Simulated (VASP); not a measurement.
VASP runs on BaMg2Sb2 (space group P-3m1) share one base input (LDA (Ceperley-Alder, Perdew-Zunger), plane waves, VASP's LDA PAW potentials (set 64)) and change the settings named in each case.

### POSCAR
```
Ba(MgSb)2
1
    4.7985400000     0.0000000000     0.0000000000
   -2.3992700000     4.1556580000     0.0000000000
    0.0000000000     0.0000000000     8.2059000000
Ba Mg Sb
1 2 2
Direct
  0.0000000000   0.0000000000   0.0000000000
  0.6666670000   0.3333330000   0.3766600000
  0.3333330000   0.6666670000   0.6233400000
  0.6666670000   0.3333330000   0.7305100000
  0.3333330000   0.6666670000   0.2694900000
```

File KPOINTS:
```
Automatic mesh
0
Gamma
6 6 3
0 0 0
```

### INCAR
```
# general
SYSTEM  = Ba(MgSb)2
PREC    = Accurate
ENCUT   = 300   # plane-wave cut-off (eV)
LREAL   = F   # projection in real space or not
LASPH   = T

# electronic loop
EDIFF   = 1E-6
NELM    = 100   # most electronic steps
ALGO    = Normal   # blocked Davidson
LMAXMIX = 4

# smearing
ISMEAR  = 0
SIGMA   = 0.01

# ions
ISIF    = 2

# output
LWAVE   = F
LCHARG  = F
```

POTCAR, in this order: Ba_sv Mg Sb (LDA.64 set). Program: vasp_std.

```json
[
 {"change": "base run", "E(σ→0) (eV/atom)": "-3.8906", "pressure (GPa)": "-2.31", "largest force (eV/Å)": "0.042"},
 {"change": "GGA = PS, POTCAR Ba_sv Mg Sb (PBE.64 set)", "E(σ→0) (eV/atom)": "-3.7070", "pressure (GPa)": "…", "largest force (eV/Å)": "…"},
 {"change": "GGA_COMPAT = .FALSE., LNONCOLLINEAR = .TRUE., LSORBIT = .TRUE., MAGMOM = 0.0 0.0 0.0 0.0 0.0 0.0 0.0 0.0 0.0 0.0 0.0 0.0 0.0 0.0 0.0, program vasp_ncl", "E(σ→0) (eV/atom)": "-3.9572", "pressure (GPa)": "…", "largest force (eV/Å)": "…"},
 {"change": "KPOINTS 2×2×1 Γ-centred mesh", "E(σ→0) (eV/atom)": "-3.6761", "pressure (GPa)": "-1.61", "largest force (eV/Å)": "0.085"}
]
```

**Question.** Fill in the missing entries.

**Answer.** 
- GGA_COMPAT = .FALSE., LNONCOLLINEAR = .TRUE., LSORBIT = .TRUE., MAGMOM = 0.0 0.0 0.0 0.0 0.0 0.0 0.0 0.0 0.0 0.0 0.0 0.0 0.0 0.0 0.0, program vasp_ncl, pressure (GPa): -2.30
- GGA_COMPAT = .FALSE., LNONCOLLINEAR = .TRUE., LSORBIT = .TRUE., MAGMOM = 0.0 0.0 0.0 0.0 0.0 0.0 0.0 0.0 0.0 0.0 0.0 0.0 0.0 0.0 0.0, program vasp_ncl, largest force (eV/Å): 0.045
- GGA = PS, POTCAR Ba_sv Mg Sb (PBE.64 set), pressure (GPa): -0.96
- GGA = PS, POTCAR Ba_sv Mg Sb (PBE.64 set), largest force (eV/Å): 0.110

Energies of different potentials or functionals have different zeros.  Unless said otherwise, spin-orbit coupling is left out, though it shifts the bands of the heavy elements here. At 300 eV the pressure can carry a Pulay error.

Left out are runs that ran out of time, are held back, or changed the cell or the kind of run, fixed moments of cells without a moment, rows past the twelfth, gaps on odd meshes, pressures of charged cells and columns that move by less than the noise.

The structure comes from a computed database's BaMg2Sb2 entry (P-3m1); how it stands against other phases isn't given here. The cell was not relaxed at this level.
